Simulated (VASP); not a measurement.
# Mg2TeS (P4/mmm) in VASP: further runs, part 2 of 2

VASP 6.6.1. Earlier steps stand in the parts before.

## Step 5: Single point, PBE

This run uses another cell than the first one, of 22.56 Å³/atom.

File INCAR:

```
PREC     = Accurate       # precision mode
ENCUT    = 600            # plane-wave cutoff, eV
EDIFF    = 1E-6           # SCF threshold, eV
ISMEAR   = 0              # smearing method
SIGMA    = 0.01           # smearing width, eV
LREAL    = False          # projectors in reciprocal space
LASPH    = True           # aspherical terms in the spheres
NELM     = 120            # most SCF steps
ALGO     = Normal         # electronic algorithm
ISIF     = 2              # what is computed and relaxed
LWAVE    = False          # write WAVECAR
LCHARG   = False          # write CHGCAR
GGA      = PE             # functional
NBANDS   = 16             # bands
GGA_COMPAT= False
```

File KPOINTS:

```
Automatic mesh
0
Gamma
  6 6 4
```

File POSCAR:

```
Mg2TeS
1.0
    4.0076122053      0.0000000000      0.0000000000
    0.0000000000      4.0076122053      0.0000000000
    0.0000000000      0.0000000000      5.6179079707
S Mg Te
1 2 1
Direct
    0.0000000000      0.0000000000      0.0000000000
    0.0000000000      0.0000000000      0.5000000000
    0.5000000000      0.5000000000      0.0000000000
    0.5000000000      0.5000000000      0.5000000000
```

Potentials or basis: VASP PAW PBE potentials, release 64 (S, Mg, Te).

The run is started by

```sh
$ cat potpaw_PBE.64/S/POTCAR potpaw_PBE.64/Mg/POTCAR potpaw_PBE.64/Te/POTCAR > POTCAR
$ mpirun -np 1 vasp_std > vasp.out
```

OUTCAR:

```text
PREC = Accurate
   ENCUT = 600
   EDIFF = 1E-6
   ISMEAR = 0
   LREAL = False
   LASPH = True
   NELM = 120
   ISIF = 2
   GGA = PE

 ion  position               nearest neighbor table
   1  0.000  0.000  0.000-   2 2.81   2 2.81   3 2.83   3 2.83   3 2.83   3 2.83
   2  0.000  0.000  0.500-   1 2.81   1 2.81   4 2.83   4 2.83   4 2.83   4 2.83
   3  0.500  0.500  0.000-   4 2.81   4 2.81   1 2.83   1 2.83   1 2.83   1 2.83
   4  0.500  0.500  0.500-   3 2.81   3 2.81   2 2.83   2 2.83   2 2.83   2 2.83

  LATTYP: Found a simple tetragonal cell.
 ALAT       =     4.0076122053
 C/A-ratio  =     1.4018092777

  Lattice vectors:

 A1 = (   4.0076122053,   0.0000000000,   0.0000000000)
 A2 = (   0.0000000000,   4.0076122053,   0.0000000000)
 A3 = (   0.0000000000,   0.0000000000,   5.6179079707)

Analysis of symmetry for initial positions (statically):
=====================================================================
 Subroutine PRICEL returns:
 Original cell was already a primitive cell.

 Routine SETGRP: Setting up the symmetry group for a
 simple tetragonal supercell.

 Subroutine GETGRP returns: Found 16 space group operations
 (whereof 16 operations were pure point group operations)
 out of a pool of 16 trial point group operations.

The static configuration has the point symmetry D_4h.

Analysis of symmetry for dynamics (positions and initial velocities):
=====================================================================
 Subroutine PRICEL returns:
 Original cell was already a primitive cell.

 Routine SETGRP: Setting up the symmetry group for a
 simple tetragonal supercell.

 Subroutine GETGRP returns: Found 16 space group operations
 (whereof 16 operations were pure point group operations)
 out of a pool of 16 trial point group operations.

The dynamic configuration has the point symmetry D_4h.

 Subroutine INISYM returns: Found 16 space group operations
 (whereof 16 operations are pure point group operations),
 and found     1 'primitive' translations

----------------------------------------------------------------------------------------

                                     Primitive cell

  volume of cell :      90.2290

  direct lattice vectors                    reciprocal lattice vectors
     4.007612205  0.000000000  0.000000000     0.249525141  0.000000000  0.000000000
     0.000000000  4.007612205  0.000000000     0.000000000  0.249525141  0.000000000
     0.000000000  0.000000000  5.617907971     0.000000000  0.000000000  0.178002204

  length of vectors
     4.007612205  4.007612205  5.617907971     0.249525141  0.249525141  0.178002204

  position of ions in fractional coordinates (direct lattice)
     0.000000000  0.000000000  0.000000000
     0.000000000  0.000000000  0.500000000
     0.500000000  0.500000000  0.000000000
     0.500000000  0.500000000  0.500000000

  ion indices of the primitive-cell ions
   primitive index   ion index
                 1           1
                 2           2
                 3           3
                 4           4

----------------------------------------------------------------------------------------

 KPOINTS: Automatic mesh

Automatic generation of k-mesh.
[... 24 lines left out ...]
  0.166667  0.000000  0.000000      4.000000
  0.333333  0.000000  0.000000      4.000000
  0.500000  0.000000  0.000000      2.000000
  0.166667  0.166667  0.000000      4.000000
  0.333333  0.166667  0.000000      8.000000
[... 16 lines left out ...]
  0.333333  0.000000  0.500000      4.000000
  0.500000  0.000000  0.500000      2.000000
 [... further k-points ...]
   k-points           NKPTS =     30   k-points in BZ     NKDIM =     30   number of bands    NBANDS=     16
   number of dos      NEDOS =    301   number of ions     NIONS =      4
   total plane-waves  NPLWV =  49152
   dimension x,y,z NGX =    32 NGY =   32 NGZ =   48
   dimension x,y,z NGXF=    64 NGYF=   64 NGZF=   96
   ions per type =               1   2   1
   NGX,Y,Z   is equivalent  to a cutoff of  13.27, 13.27, 14.20 a.u.
   NGXF,Y,Z  is equivalent  to a cutoff of  26.55, 26.55, 28.41 a.u.
 SYSTEM =  unknown system
   PREC   = accura    normal or accurate (medium, high low for compatibility)
   ISTART =      0    job   : 0-new  1-cont  2-samecut
   ICHARG =      2    charge: 1-file 2-atom 10-const
   ISPIN  =      1    spin polarized calculation?
   LNONCOLLINEAR =      F non collinear calculations
   LSORBIT =      F    spin-orbit coupling
   LASPH  =      T    aspherical Exc in radial PAW
   ENCUT  =  600.0 eV  44.10 Ry    6.64 a.u.   8.00  8.00 11.22*2*pi/ulx,y,z
   NELM   =    120;   NELMIN=  2; NELMDL= -5     # of ELM steps
   EDIFF  = 0.1E-05   stopping-criterion for ELM
   LREAL  =      F    real-space projection
   EDIFFG = 0.1E-04   stopping-criterion for IOM
   NSW    =      0    number of steps for IOM
   IBRION =     -1    ionic relax: 0-MD 1-quasi-New 2-CG
   NFREE  =      0    steps in history (QN), initial steepest desc. (CG)
   ISIF   =      2    stress and relaxation
   ISYM   =      2    0-nonsym 1-usesym 2-fastsym
   POTIM  = 0.5000    time-step for ionic-motion
   TEBEG  =    0.0;   TEEND  =   0.0 temperature during run
   PSTRESS=    0.0 pullay stress
   NELECT =      16.0000    total number of electrons
   NUPDOWN=      -1.0000    fix difference up-down
   EMIN   =  10.00;   EMAX   =-10.00  energy-range for DOS
   EFERMI =   0.00;   METHOD = LEGACY
   ISMEAR =     0;   SIGMA  =   0.01  broadening in eV -4-tet -1-fermi 0-gaus
   EFERMI_NEDOS =   21; number of points for ismear=-14 and -15
   IALGO  =     38    algorithm
   IMIX   =      4    mixing-type and parameters
     AMIX     =   0.40;   BMIX     =  1.00
     AMIX_MAG =   1.60;   BMIX_MAG =  1.00
  volume/ion in A,a.u.               =      22.56       152.22
  Fermi-wavevector in a.u.,A,eV,Ry     =   0.919742  1.738061 11.509520  0.845926
  Thomas-Fermi vector in A             =   2.044970
   LORBIT       =      0    0 simple, 1 ext, 2 COOP (PROOUT), +10 PAW based schemes
   GGA     = PE    functional components
   LHFCALC =     F    Hartree Fock is set to
   AEXX    =    0.0000 exact exchange contribution
   IVDW    =     0    specifies the selected vdW correction
   LEPSILON=     F    determine dielectric tensor
   LRPA    =     F    only Hartree local field effects (RPA)
 non-spin polarized calculation
 Gauss-broadening in eV      SIGMA  =   0.01
  energy-cutoff  :      600.00
  volume of cell :       90.23
 maximum number of plane-waves:      3052
   NGX = 17   NGY = 17   NGZ = 23

 number of electron      16.0000001 magnetization

 Free energy of the ion-electron system (eV)
  ---------------------------------------------------
  ext. energy  EPLUGINS =         0.00000000
  ---------------------------------------------------
  free energy    TOTEN  =       -14.20409931 eV

  energy without entropy =      -14.20409931  energy(sigma->0) =      -14.20409931

 E-fermi :   4.0973     XC(G=0):  -9.2168

 val. band max:        3.9977679187   @ k =   0.0000   0.0000   0.0000
 cond. band min:       4.9461030841   @ k =   0.5000   0.5000   0.0000
 fundamental gap:      0.9483351654
 Fermi energy:         4.0972752348

 k-point     1 :       0.0000    0.0000    0.0000
  band No.  band energies     occupation
      1      -7.9266      2.00000
      2      -6.4251      2.00000
      3       0.0041      2.00000
      4       2.2739      2.00000
      5       2.2739      2.00000
      6       3.8964      2.00000
[... 433 lines left out ...]
      3      -0.9158      2.00000
      4      -0.5323      2.00000
      5       3.1863      2.00000
      6       3.3113      2.00000
[... 8 lines left out ...]
     15      11.4163      0.00000
     16      11.4550      0.00000

 [... further k-points ...]

------------------------ aborting loop because EDIFF is reached ----------------------------------------

  FORCE on cell =-STRESS in cart. coord.  units (eV):
  Direction    XX          YY          ZZ          XY          YZ          ZX
  --------------------------------------------------------------------------------------
  -------------------------------------------------------------------------------------
  Total       -0.0527337     -0.0527337     -0.0647941      0.0000000      0.0000000      0.0000000
  in kB       -0.9363812     -0.9363812     -1.1505362      0.0000000      0.0000000      0.0000000
  external PRESSURE =      -1.0077662 kB  Pullay stress =       0.0000000 kB

 VOLUME and BASIS-vectors are now :
 -----------------------------------------------------------------------------
  energy-cutoff  :      600.00
  volume of cell :       90.23
      direct lattice vectors                 reciprocal lattice vectors
     4.007612205  0.000000000  0.000000000     0.249525141  0.000000000  0.000000000
     0.000000000  4.007612205  0.000000000     0.000000000  0.249525141  0.000000000
     0.000000000  0.000000000  5.617907971     0.000000000  0.000000000  0.178002204

 POSITION                                       TOTAL-FORCE (eV/Angst)
 -----------------------------------------------------------------------------------
      0.00000      0.00000      0.00000         0.000000      0.000000      0.000000
      0.00000      0.00000      2.80895         0.000000      0.000000      0.000000
      2.00381      2.00381      0.00000         0.000000      0.000000      0.000000
      2.00381      2.00381      2.80895         0.000000      0.000000      0.000000
 -----------------------------------------------------------------------------------
    total drift:                                0.000000      0.000000     -0.000000

  FREE ENERGIE OF THE ION-ELECTRON SYSTEM (eV)
  ---------------------------------------------------
  free  energy   TOTEN  =       -14.2040993146 eV

  energy  without entropy=      -14.2040993146  energy(sigma->0) =      -14.20409931
```

Wall time 51 s (1 thread of Intel Xeon 8481C, shared host); peak memory 0.25 GiB.

Results:

```
Free energy            : -14.2041 eV
Pressure               : -0.1 GPa
Band gap on the k mesh : 0.95 eV (least direct gap 1.22 eV)
```

Caveat: spin-orbit coupling is left out, which moves the levels of the heavy elements. A k mesh can miss the band edges.

## Step 6: The runs side by side

| cell | gap on the mesh (eV) | pressure (GPa) |
| --- | --- | --- |
| a = 4.086, b = 4.086, c = 5.728 Å, 4 atoms | 0.89 | -3.0 |
| a = 4.047, b = 4.047, c = 5.674 Å, 4 atoms | 0.92 | -1.7 |
| a = 3.967, b = 3.967, c = 5.561 Å, 4 atoms | 0.98 | 1.7 |
| a = 4.008, b = 4.008, c = 5.618 Å, 4 atoms | 0.95 | -0.1 |

Alike in all rows: task single point; level PBE; potentials or basis VASP PAW PBE potentials, release 64 (S, Mg, Te); no spin polarisation; k mesh 6 × 6 × 4; cutoff (eV) 600; smearing gaussian 0.01 eV.

Caveats: spin-orbit coupling is left out, which moves the levels of the heavy elements.

Total energies depend on the potentials used, so only differences within one code and one set of settings carry meaning.
